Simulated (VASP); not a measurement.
# YbTl2BrO4 (P4/mmm) in VASP: a series of runs

The runs below take YbTl2BrO4 through single point, with r2SCAN.

Everything below comes from runs of VASP 6.6.1. Logs are shortened: lines on timing, memory, paths and dates and some standing lists are left out, and cuts for length are marked.

### 1 The structure

Symmetry: P4/mmm, No. 123, tetragonal system. The conventional cell has a = 3.831 Å, b = 3.831 Å, c = 9.087 Å, α = 90.00°, β = 90.00°, γ = 90.00°. Br (site symmetry 4/mmm) is surrounded by 8 Tl at 3.42 Å and 8 O at 3.72 Å and 4 Br at 3.83 Å. Tl (site symmetry 4mm) has 4 O at 2.21 Å as nearest neighbours. O (site symmetry 2mm) has 2 Tl at 2.21 Å and 2 Yb at 2.35 Å as nearest neighbours. Around Yb (site symmetry 4/mmm) lie 8 O at 2.35 Å.

The cell was built by a generator and needn't be a form met in nature.

### 2 Single point, r2SCAN

Input file POSCAR:

```
YbTl2BrO4
1.0
    3.8307020000      0.0000000000      0.0000000000
    0.0000000000      3.8307020000      0.0000000000
    0.0000000000      0.0000000000      9.0868330000
Br Tl O Yb
1 2 4 1
Direct
    0.0000000000      0.0000000000      0.5000000000
    0.5000000000      0.5000000000      0.7293000000
    0.5000000000      0.5000000000      0.2707000000
    0.5000000000      0.0000000000      0.8510000000
    0.0000000000      0.5000000000      0.8510000000
    0.5000000000      0.0000000000      0.1490000000
    0.0000000000      0.5000000000      0.1490000000
    0.0000000000      0.0000000000      0.0000000000
```

Input file INCAR.step1:

```
PREC     = Accurate       # precision mode
ENCUT    = 520            # plane-wave cutoff, eV
ISMEAR   = -1             # smearing method
SIGMA    = 0.1            # smearing width, eV
LREAL    = False          # projectors in reciprocal space
LASPH    = True           # aspherical terms in the spheres
NELM     = 80             # most SCF steps
NBANDS   = 50             # bands
GGA      = PE             # functional
ALGO     = Normal         # electronic algorithm
EDIFF    = 1E-4           # SCF threshold, eV
LWAVE    = True           # write WAVECAR
LCHARG   = False          # write CHGCAR
```

Input file INCAR.step2:

```
PREC     = Accurate       # precision mode
ENCUT    = 520            # plane-wave cutoff, eV
EDIFF    = 1E-7           # SCF threshold, eV
ISMEAR   = -1             # smearing method
SIGMA    = 0.1            # smearing width, eV
LREAL    = False          # projectors in reciprocal space
LASPH    = True           # aspherical terms in the spheres
NELM     = 80             # most SCF steps
ALGO     = Normal         # electronic algorithm
ISIF     = 2              # what is computed and relaxed
LWAVE    = False          # write WAVECAR
LCHARG   = False          # write CHGCAR
METAGGA  = R2SCAN         # meta-GGA
LMIXTAU  = True         
NBANDS   = 50             # bands
ISTART   = 1
```

Input file KPOINTS:

```
regular mesh
0
Gamma
  5 5 2
```

Potentials or basis: VASP PAW PBE potentials, release 64 (Br, Tl_d, O, Yb).

Run with:

```console
$ cat potpaw_PBE.64/Br/POTCAR potpaw_PBE.64/Tl_d/POTCAR potpaw_PBE.64/O/POTCAR potpaw_PBE.64/Yb/POTCAR > POTCAR
$ cp INCAR.step1 INCAR
$ mpirun -np 1 vasp_std > vasp.out
$ cp INCAR.step2 INCAR
$ mpirun -np 1 vasp_std > vasp.out
```

OUTCAR:

```text
PREC = Accurate
   ENCUT = 520
   EDIFF = 1E-7
   ISMEAR = -1
   LREAL = False
   LASPH = True
   NELM = 80
   ISIF = 2
   METAGGA = R2SCAN
   ISTART = 1

 ion  position               nearest neighbor table
   1  0.000  0.000  0.500-   2 3.42   3 3.42   2 3.42   3 3.42   2 3.42   3 3.42   2 3.42   3 3.42

   2  0.500  0.500  0.729-   4 2.21   5 2.21   4 2.21   5 2.21   1 3.42   1 3.42   1 3.42   1 3.42
                             8 3.66   8 3.66   8 3.66   8 3.66
   3  0.500  0.500  0.271-   6 2.21   7 2.21   6 2.21   7 2.21   1 3.42   1 3.42   1 3.42   1 3.42
                             8 3.66   8 3.66   8 3.66   8 3.66
   4  0.500  0.000  0.851-   2 2.21   2 2.21   8 2.35   8 2.35
   5  0.000  0.500  0.851-   2 2.21   2 2.21   8 2.35   8 2.35
   6  0.500  0.000  0.149-   3 2.21   3 2.21   8 2.35   8 2.35
   7  0.000  0.500  0.149-   3 2.21   3 2.21   8 2.35   8 2.35
   8  0.000  0.000  0.000-   4 2.35   5 2.35   6 2.35   7 2.35   5 2.35   7 2.35   4 2.35   6 2.35
                             2 3.66   3 3.66   2 3.66   3 3.66   2 3.66   3 3.66   2 3.66   3 3.66

  LATTYP: Found a simple tetragonal cell.
 ALAT       =     3.8307020000
 C/A-ratio  =     2.3721064703

  Lattice vectors:

 A1 = (   3.8307020000,   0.0000000000,   0.0000000000)
 A2 = (   0.0000000000,   3.8307020000,   0.0000000000)
 A3 = (   0.0000000000,   0.0000000000,   9.0868330000)

Analysis of symmetry for initial positions (statically):
=====================================================================
 Subroutine PRICEL returns:
 Original cell was already a primitive cell.

 Routine SETGRP: Setting up the symmetry group for a
 simple tetragonal supercell.

 Subroutine GETGRP returns: Found 16 space group operations
 (whereof 16 operations were pure point group operations)
 out of a pool of 16 trial point group operations.

The static configuration has the point symmetry D_4h.

Analysis of symmetry for dynamics (positions and initial velocities):
=====================================================================
 Subroutine PRICEL returns:
 Original cell was already a primitive cell.

 Routine SETGRP: Setting up the symmetry group for a
 simple tetragonal supercell.

 Subroutine GETGRP returns: Found 16 space group operations
 (whereof 16 operations were pure point group operations)
 out of a pool of 16 trial point group operations.

The dynamic configuration has the point symmetry D_4h.

 Subroutine INISYM returns: Found 16 space group operations
[... 101 lines left out ...]
   NFREE  =      0    steps in history (QN), initial steepest desc. (CG)
   ISIF   =      2    stress and relaxation
   ISYM   =      2    0-nonsym 1-usesym 2-fastsym
   POTIM  = 0.5000    time-step for ionic-motion
   TEBEG  =    0.0;   TEEND  =   0.0 temperature during run
   PSTRESS=    0.0 pullay stress
   NELECT =      81.0000    total number of electrons
   NUPDOWN=      -1.0000    fix difference up-down
   EMIN   =  10.00;   EMAX   =-10.00  energy-range for DOS
   EFERMI =   0.00;   METHOD = LEGACY
   ISMEAR =    -1;   SIGMA  =   0.10  broadening in eV -4-tet -1-fermi 0-gaus
   EFERMI_NEDOS =   21; number of points for ismear=-14 and -15
   IALGO  =     38    algorithm
   IMIX   =      4    mixing-type and parameters
     AMIX     =   0.40;   BMIX     =  1.00
     AMIX_MAG =   1.60;   BMIX_MAG =  1.00
  volume/ion in A,a.u.               =      16.67       112.48
  Fermi-wavevector in a.u.,A,eV,Ry     =   1.386479  2.620066 26.154820  1.922325
  Thomas-Fermi vector in A             =   2.510791
   LORBIT       =      0    0 simple, 1 ext, 2 COOP (PROOUT), +10 PAW based schemes
   METAGGA = R2SCAN    functional components
   LHFCALC =     F    Hartree Fock is set to
   AEXX    =    0.0000 exact exchange contribution
   IVDW    =     0    specifies the selected vdW correction
   LEPSILON=     F    determine dielectric tensor
   LRPA    =     F    only Hartree local field effects (RPA)
 non-spin polarized calculation
  energy-cutoff  :      520.00
  volume of cell :      133.34
 maximum number of plane-waves:      3604
   NGX = 15   NGY = 15   NGZ = 33

 number of electron      80.9999966 magnetization

 Free energy of the ion-electron system (eV)
  ---------------------------------------------------
  ext. energy  EPLUGINS =         0.00000000
  ---------------------------------------------------
  free energy    TOTEN  =      -189.69220385 eV

  energy without entropy =     -189.48243691  energy(sigma->0) =     -189.58732038

 E-fermi :   3.3171     XC(G=0): -11.1188

 val. band max:        3.3071711479   @ k =   0.2000   0.0000   0.5000
 cond. band min:       3.3605287557   @ k =   0.2000   0.2000   0.0000
 fundamental gap:      0.0533576078
 Fermi energy:         3.3170680710

 k-point     1 :       0.0000    0.0000    0.0000
  band No.  band energies     occupation
      1     -48.9030      2.00000
      2     -20.5025      2.00000
      3     -20.2426      2.00000
      4     -20.2426      2.00000
      5     -15.6924      2.00000
      6     -14.8546      2.00000
[... 625 lines left out ...]
     49      11.4748      0.00000
     50      11.5899      0.00000

------------------------ aborting loop because EDIFF is reached ----------------------------------------

  FORCE on cell =-STRESS in cart. coord.  units (eV):
  Direction    XX          YY          ZZ          XY          YZ          ZX
  --------------------------------------------------------------------------------------
  -------------------------------------------------------------------------------------
  Total        2.4962746      2.4962746     -3.7690848      0.0000000     -0.0000000      0.0000000
  in kB       29.9939501     29.9939501    -45.2873813      0.0000000     -0.0000000      0.0000000
  external PRESSURE =       4.9001730 kB  Pullay stress =       0.0000000 kB

 VOLUME and BASIS-vectors are now :
 -----------------------------------------------------------------------------
  energy-cutoff  :      520.00
  volume of cell :      133.34
      direct lattice vectors                 reciprocal lattice vectors
     3.830702000  0.000000000  0.000000000     0.261048758  0.000000000  0.000000000
     0.000000000  3.830702000  0.000000000     0.000000000  0.261048758  0.000000000
     0.000000000  0.000000000  9.086833000     0.000000000  0.000000000  0.110049343

 POSITION                                       TOTAL-FORCE (eV/Angst)
 -----------------------------------------------------------------------------------
      0.00000      0.00000      4.54342        -0.000000     -0.000000      0.000000
      1.91535      1.91535      6.62703        -0.000000     -0.000000      0.514316
      1.91535      1.91535      2.45981         0.000000     -0.000000     -0.514316
      1.91535      0.00000      7.73289        -0.000000     -0.000000     -0.109157
      0.00000      1.91535      7.73289        -0.000000      0.000000     -0.109157
      1.91535      0.00000      1.35394        -0.000000     -0.000000      0.109157
      0.00000      1.91535      1.35394         0.000000      0.000000      0.109157
      0.00000      0.00000      0.00000        -0.000000     -0.000000      0.000000
 -----------------------------------------------------------------------------------
    total drift:                                0.000000      0.000000      0.000000

  FREE ENERGIE OF THE ION-ELECTRON SYSTEM (eV)
  ---------------------------------------------------
  free  energy   TOTEN  =      -189.6922038525 eV

  energy  without entropy=     -189.4824369148  energy(sigma->0) =     -189.58732038
```

Run time: 13 min. Hardware: 1 thread of AMD EPYC 9R45 (Zen 5), shared host; peak memory 0.27 GiB.

Results:

| Item | Value |
| --- | --- |
| Free energy | -189.6922 eV |
| Pressure | 0.5 GPa |
| Largest force | 0.514 eV/Å |
| Band gap on the k mesh | none (metal or under the smearing width) |

Forces in eV/Å, atoms in the order of the input:
```
Br   0.000  0.000  0.000
Tl   0.000  0.000  0.514
Tl   0.000  0.000 -0.514
O    0.000  0.000 -0.109
O    0.000  0.000 -0.109
O    0.000  0.000  0.109
O    0.000  0.000  0.109
Yb   0.000  0.000  0.000
```

Stress tensor (GPa, compression positive):
```
 3.00  0.00  0.00
 0.00  3.00  0.00
 0.00  0.00 -4.53
```

Levels at points of the mesh, in eV from the Fermi level:
| k point | band 39 | band 40 | band 41 | band 42 | band 43 | band 44 |
| --- | --- | --- | --- | --- | --- | --- |
| (0.00, 0.00, 0.00) | -0.43 | -0.10 | -0.10 | 0.08 | 1.77 | 4.30 |
| (0.00, 0.00, 0.50) | -0.10 | -0.10 | 0.08 | 0.65 | 0.65 | 5.33 |

Caveat: the PAW data sets were made with another functional, which shifts forces and pressure a little; an odd number of electrons without spin polarisation forces a metal; a magnetic or distorted state may lie lower; without U or exact exchange the f levels are misplaced, which can close gaps and shift moments and volumes. The run has no spin-orbit coupling, so splittings on Tl, Yb are missing.

### 3 Single point, r2SCAN

POSCAR is that of step 2.

Input file INCAR.step1:

```
SYSTEM = YbTl2BrO4
PREC = Accurate
ENCUT = 520
ISMEAR = -1
SIGMA = 0.1
LREAL = .False.
LASPH = .True.
NELM = 60
NBANDS = 50
GGA = PE
ALGO = Normal
EDIFF = 1E-4
LWAVE = .True.
LCHARG = .False.
```

Input file INCAR.step2:

```
SYSTEM = YbTl2BrO4
PREC = Accurate
ENCUT = 520
EDIFF = 1E-6
ISMEAR = -1
SIGMA = 0.1
LREAL = .False.
LASPH = .True.
NELM = 60
ALGO = Normal
ISIF = 2
LWAVE = .False.
LCHARG = .False.
METAGGA = R2SCAN
LMIXTAU = .True.
NBANDS = 50
ISTART = 1
```

Input file KPOINTS:

```
Automatic mesh
0
Gamma
  5 5 2
  0 0 0
```

Potentials or basis: VASP PAW PBE potentials, release 64 (Br, Tl_d, O, Yb).

Run with:

```console
$ cat potpaw_PBE.64/Br/POTCAR potpaw_PBE.64/Tl_d/POTCAR potpaw_PBE.64/O/POTCAR potpaw_PBE.64/Yb/POTCAR > POTCAR
$ cp INCAR.step1 INCAR
$ mpirun -np 1 vasp_std > vasp.out
$ cp INCAR.step2 INCAR
$ mpirun -np 1 vasp_std > vasp.out
```

Run time: 12 min. Hardware: 1 thread of AMD EPYC 9R45 (Zen 5), shared host; peak memory 0.27 GiB.

The run converged. Its results:

| Quantity | Value |
| --- | --- |
| Free energy | -189.6922 eV |
| Pressure | 0.4 GPa |
| Largest force | 0.511 eV/Å |
| Band gap on the k mesh | none (metal or under the smearing width) |

Forces in eV/Å, atoms in the order of the input:
```
Br   0.000  0.000  0.000
Tl   0.000  0.000  0.511
Tl   0.000  0.000 -0.511
O    0.000  0.000 -0.107
O    0.000  0.000 -0.107
O    0.000  0.000  0.107
O    0.000  0.000  0.107
Yb   0.000  0.000  0.000
```

Stress tensor (GPa, compression positive):
```
 2.92  0.00  0.00
 0.00  2.92  0.00
 0.00  0.00 -4.61
```

Levels at points of the mesh, in eV from the Fermi level:
| k point | band 39 | band 40 | band 41 | band 42 | band 43 | band 44 |
| --- | --- | --- | --- | --- | --- | --- |
| (0.00, 0.00, 0.00) | -0.43 | -0.10 | -0.10 | 0.08 | 1.77 | 4.30 |
| (0.00, 0.00, 0.50) | -0.10 | -0.10 | 0.08 | 0.65 | 0.65 | 5.33 |

Caveat: the PAW data sets were made with another functional, which shifts forces and pressure a little; an odd number of electrons without spin polarisation forces a metal; a magnetic or distorted state may lie lower; without U or exact exchange the f levels are misplaced, which can close gaps and shift moments and volumes. With open d or f shells a metallic result of r2SCAN can be an artefact of self-interaction; +U or a hybrid may open a gap.

### 4 Single point, r2SCAN

POSCAR is that of step 3.

Input file INCAR.step1:

```
SYSTEM = YbTl2BrO4
  PREC = Accurate
  ENCUT = 520
  ISMEAR = -1
  SIGMA = 0.1
  LREAL = .FALSE.
  LASPH = .TRUE.
  NELM = 60
  NBANDS = 50
  GGA = PE
  ALGO = Normal
  EDIFF = 1E-4
  LWAVE = .TRUE.
  LCHARG = .FALSE.
```

Input file INCAR.step2:

```
SYSTEM = YbTl2BrO4
  PREC = Accurate
  ENCUT = 520
  EDIFF = 1E-6
  ISMEAR = -1
  SIGMA = 0.1
  LREAL = .FALSE.
  LASPH = .TRUE.
  NELM = 60
  ALGO = Normal
  ISIF = 2
  LWAVE = .FALSE.
  LCHARG = .FALSE.
  METAGGA = R2SCAN
  LMIXTAU = .TRUE.
  NBANDS = 50
  ISTART = 1
```

Input file KPOINTS:

```
regular mesh
0
G
  5 5 2
  0 0 0
```

Run with:

```console
$ cat potpaw_PBE.64/Br/POTCAR potpaw_PBE.64/Tl_d/POTCAR potpaw_PBE.64/O/POTCAR potpaw_PBE.64/Yb/POTCAR > POTCAR
$ cp INCAR.step1 INCAR
$ mpirun -np 1 vasp_std > vasp.out
$ cp INCAR.step2 INCAR
$ mpirun -np 1 vasp_std > vasp.out
```

Wall time 12 min (1 thread of AMD EPYC 9R45 (Zen 5), shared host); peak memory 0.27 GiB.

It converged, with:

| Property | Result |
| --- | --- |
| Free energy | -189.6922 eV |
| Pressure | 0.4 GPa |
| Largest force | 0.511 eV/Å |
| Band gap on the k mesh | none (metal or under the smearing width) |

Forces in eV/Å, atoms in the order of the input:
```
Br   0.000  0.000  0.000
Tl   0.000  0.000  0.511
Tl   0.000  0.000 -0.511
O    0.000  0.000 -0.107
O    0.000  0.000 -0.107
O    0.000  0.000  0.107
O    0.000  0.000  0.107
Yb   0.000  0.000  0.000
```

Stress tensor (GPa, compression positive):
```
 2.92  0.00  0.00
 0.00  2.92  0.00
 0.00  0.00 -4.61
```

Levels at points of the mesh, in eV from the Fermi level:
```csv
k point,band 37,band 38,band 39,band 40,band 41,band 42,band 43,band 44,band 45,band 46
"(0.00, 0.00, 0.00)",-0.77,-0.77,-0.43,-0.10,-0.10,0.08,1.77,4.30,6.49,7.54
"(0.00, 0.00, 0.50)",-0.77,-0.59,-0.10,-0.10,0.08,0.65,0.65,5.33,6.18,6.92
```

Caveat: the PAW data sets were made with another functional, which shifts forces and pressure a little; an odd number of electrons without spin polarisation forces a metal; a magnetic or distorted state may lie lower; without U or exact exchange the f levels are misplaced, which can close gaps and shift moments and volumes.
